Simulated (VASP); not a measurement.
# AlInGaBSb4 (P1) in VASP: notebook, part 2 of 2

VASP 6.6.1. Earlier steps stand in the parts before.

**3. Single point, PBEsol**

This run uses another cell than the first one, of 27.29 Å³/atom.

Contents of INCAR:

```
PREC = Accurate
ENCUT = 520
EDIFF = 1E-6
ISMEAR = 0
SIGMA = 0.1
LREAL = Auto
LASPH = True
NELM = 100
ALGO = Normal
ISIF = 2
LWAVE = False
LCHARG = False
GGA = PS
ISYM = 0
NBANDS = 66
```

Contents of KPOINTS:

```
Automatic mesh
0
Gamma
  2 2 2
  0.5 0.5 0.5
```

Contents of POSCAR:

```
AlInGaBSb4
1.0
   -5.9580427015      6.0239497651     -0.0594811048
   -5.9761033023     -0.0775417057      6.0287227928
    0.0302348950      5.9947035552      5.9814159822
B Al Ga In Sb
2 2 2 2 8
Direct
    0.0031884951      0.5012830424      0.0015973410
    0.0038801016      0.0026846987      0.5003840174
   -0.0008866998      0.0004869437      0.9998361799
    0.5047049837     -0.0006255863      0.4968505649
    0.5013520671      0.0011936650      1.0029891606
    0.4992933996      0.5049938969      0.5012569540
    0.5067459305      0.4962142523     -0.0074699672
   -0.0110564085      0.5059525516      0.4975610365
    0.8849495854      0.8985693290      0.3836899970
    0.3426943329      0.8850343337      0.3863298733
    0.8860946946      0.3510227675      0.3535476603
    0.8904493576      0.8566112304      0.8573141237
    0.3784584669      0.3677397198      0.3870109501
    0.3723774974      0.8845588232      0.8734258641
    0.8989655957      0.3761539446      0.8957511365
    0.3369678701      0.3787515723      0.8829246344
```

Potentials or basis: VASP PAW PBE potentials, release 64 (B, Al, Ga_d, In_d, Sb).

Run with:

```bash
cat potpaw_PBE.64/B/POTCAR potpaw_PBE.64/Al/POTCAR potpaw_PBE.64/Ga_d/POTCAR potpaw_PBE.64/In_d/POTCAR potpaw_PBE.64/Sb/POTCAR > POTCAR
mpirun -np 1 vasp_std > vasp.out
```

OUTCAR:

```text
PREC = Accurate
   ENCUT = 520
   EDIFF = 1E-6
   ISMEAR = 0
   LREAL = Auto
   LASPH = True
   NELM = 100
   ISIF = 2
   GGA = PS
   ISYM = 0

 ion  position               nearest neighbor table
   1  0.003  0.501  0.002-  15 2.31  16 2.34  11 2.46  12 2.50
   2  0.004  0.003  0.500-   9 2.34  10 2.37  11 2.46  12 2.49
   3  0.999  0.000  1.000-  14 2.61  15 2.65   9 2.68  12 2.73
   4  0.505  0.999  0.497-  13 2.58  14 2.61   9 2.67  10 2.68
   5  0.501  0.001  0.003-  14 2.59  10 2.67  16 2.67  12 2.73
   6  0.499  0.505  0.501-  13 2.57  16 2.66  10 2.68  11 2.72
   7  0.507  0.496  0.993-  14 2.72  13 2.74  16 2.75  15 2.76
   8  0.989  0.506  0.498-  13 2.72   9 2.77  11 2.78  15 2.79
   9  0.885  0.899  0.384-   2 2.34   4 2.67   3 2.68   8 2.77  11 3.73
  10  0.343  0.885  0.386-   2 2.37   5 2.67   4 2.68   6 2.68
  11  0.886  0.351  0.354-   2 2.46   1 2.46   6 2.72   8 2.78  15 3.72   9 3.73
  12  0.890  0.857  0.857-   2 2.49   1 2.50   3 2.73   5 2.73
  13  0.378  0.368  0.387-   6 2.57   4 2.58   8 2.72   7 2.74
  14  0.372  0.885  0.873-   5 2.59   3 2.61   4 2.61   7 2.72
  15  0.899  0.376  0.896-   1 2.31   3 2.65   7 2.76   8 2.79  16 3.67  11 3.72
  16  0.337  0.379  0.883-   1 2.34   6 2.66   5 2.67   7 2.75  15 3.67

[... 164 lines left out ...]
      3      -9.5685      2.00000
      4      -9.5509      2.00000
      5      -9.5352      2.00000
      6      -9.5283      2.00000
[... 257 lines left out ...]
     63       8.4821      0.00000
     64       8.5797      0.00000
 [bands above 64 left out]

------------------------ aborting loop because EDIFF is reached ----------------------------------------

  FORCE on cell =-STRESS in cart. coord.  units (eV):
  Direction    XX          YY          ZZ          XY          YZ          ZX
  --------------------------------------------------------------------------------------
  -------------------------------------------------------------------------------------
  Total        0.4785740      0.5579026      0.5054093     -0.0732443      0.0018904      0.0143561
  in kB        1.7560159      2.0470938      1.8544819     -0.2687531      0.0069362      0.0526765
  external PRESSURE =       1.8858639 kB  Pullay stress =       0.0000000 kB

 VOLUME and BASIS-vectors are now :
 -----------------------------------------------------------------------------
  energy-cutoff  :      520.00
  volume of cell :      436.65
      direct lattice vectors                 reciprocal lattice vectors
    -5.958042702  6.023949765 -0.059481105    -0.083830081  0.082281058 -0.082040099
    -5.976103302 -0.077541706  6.028722793    -0.083335646 -0.081612088  0.082214633
     0.030234895  5.994703555  5.981415982     0.083161112  0.083075784  0.083503795

 POSITION                                       TOTAL-FORCE (eV/Angst)
 -----------------------------------------------------------------------------------
     -3.01467     -0.01009      3.03146        -0.005869      0.011764      0.047739
     -0.02403      3.02282      3.00896         0.007239      0.021810      0.024037
     -5.92544     12.01229      5.92394         0.036959     -0.004867     -0.009579
     -8.96440      5.94130      8.96680         0.025764      0.004637     -0.030145
     -2.99412      3.03795     -0.00475        -0.001202     -0.002705      0.002808
     -5.97755      5.97345      6.01300        -0.009306      0.020107      0.010138
[... 8 lines left out ...]
     -7.57693     10.75592      7.57212        -0.017485     -0.030902     -0.022444
     -4.24443      7.29338      7.54448        -0.025351      0.004787     -0.038462
 -----------------------------------------------------------------------------------
    total drift:                               -0.002296      0.009391      0.025025

  FREE ENERGIE OF THE ION-ELECTRON SYSTEM (eV)
  ---------------------------------------------------
  free  energy   TOTEN  =       -68.7024166782 eV

  energy  without entropy=      -68.6826303956  energy(sigma->0) =      -68.69252354
```

OSZICAR:

```text
N       E                     dE             d eps       ncg     rms          rms(c)
DAV:   1     0.872140659037E+03    0.87214E+03   -0.40210E+04   528   0.157E+03
DAV:   2     0.654249897263E+02   -0.80672E+03   -0.78189E+03   576   0.394E+02
DAV:   3    -0.597898957821E+02   -0.12521E+03   -0.12012E+03   604   0.161E+02
DAV:   4    -0.696556298374E+02   -0.98657E+01   -0.96304E+01   656   0.421E+01
DAV:   5    -0.702242763187E+02   -0.56865E+00   -0.56438E+00   816   0.106E+01    0.111E+01
DAV:   6    -0.688973914137E+02    0.13269E+01   -0.27949E+00   736   0.911E+00    0.659E+00
DAV:   7    -0.687210190687E+02    0.17637E+00   -0.12909E+00   648   0.363E+00    0.247E+00
DAV:   8    -0.687023938617E+02    0.18625E-01   -0.14767E-01   744   0.146E+00    0.119E+00
DAV:   9    -0.687010926541E+02    0.13012E-02   -0.21481E-02   688   0.592E-01    0.687E-01
DAV:  10    -0.687022392250E+02   -0.11466E-02   -0.59900E-03   664   0.289E-01    0.227E-01
DAV:  11    -0.687023724469E+02   -0.13322E-03   -0.71036E-04   688   0.133E-01    0.106E-01
DAV:  12    -0.687024073739E+02   -0.34927E-04   -0.25457E-04   728   0.548E-02    0.466E-02
DAV:  13    -0.687024165963E+02   -0.92224E-05   -0.43783E-05   688   0.301E-02    0.624E-03
DAV:  14    -0.687024166782E+02   -0.81862E-07   -0.73468E-06   584   0.115E-02
   1 F= -.68702417E+02 E0= -.68692524E+02  d E =-.197863E-01
```

stdout:

```text
POSCAR found type information on POSCAR B AlGaInSb
 POSCAR found :  5 types and      16 ions
 scaLAPACK will be used
 -----------------------------------------------------------------------------
|                                                                             |
|                                                                             |
|     You enforced a specific xc type in the INCAR file but a different       |
|     I HOPE YOU KNOW WHAT YOU ARE DOING!                                     |
|                                                                             |
 -----------------------------------------------------------------------------

 LDA part: xc-table for (Slater+PW92), standard interpolation
 POSCAR, INCAR and KPOINTS ok, starting setup
 FFT: planning ... GRIDC
 FFT: planning ... GRID_SOFT
 FFT: planning ... GRID
 WAVECAR not read
 entering main loop
```

Run time: 2.4 min. Hardware: 1 thread of AMD EPYC 9R45 (Zen 5), shared host; peak memory 0.57 GiB.

Results:

- Free energy: -68.7024 eV
- Pressure: 0.2 GPa
- Largest force: 0.050 eV/Å
- Band gap on the k mesh: 0.12 eV

Forces in eV/Å, atoms in the order of the input:
```
B   -0.006  0.012  0.048
B    0.007  0.022  0.024
Al   0.037 -0.005 -0.010
Al   0.026  0.005 -0.030
Ga  -0.001 -0.003  0.003
Ga  -0.009  0.020  0.010
In   0.022 -0.004  0.017
In   0.014 -0.024  0.026
Sb   0.006  0.010 -0.017
Sb  -0.015 -0.001 -0.034
Sb  -0.003 -0.014  0.006
Sb   0.007 -0.013  0.004
Sb  -0.034  0.000  0.015
Sb  -0.007  0.022 -0.002
Sb  -0.017 -0.031 -0.022
Sb  -0.025  0.005 -0.038
```

Caveat: the PAW data sets were made with another functional, which shifts forces and pressure a little; spin-orbit coupling is left out, which moves the levels of the heavy elements; a shifted mesh leaves out Γ, where band edges can lie.
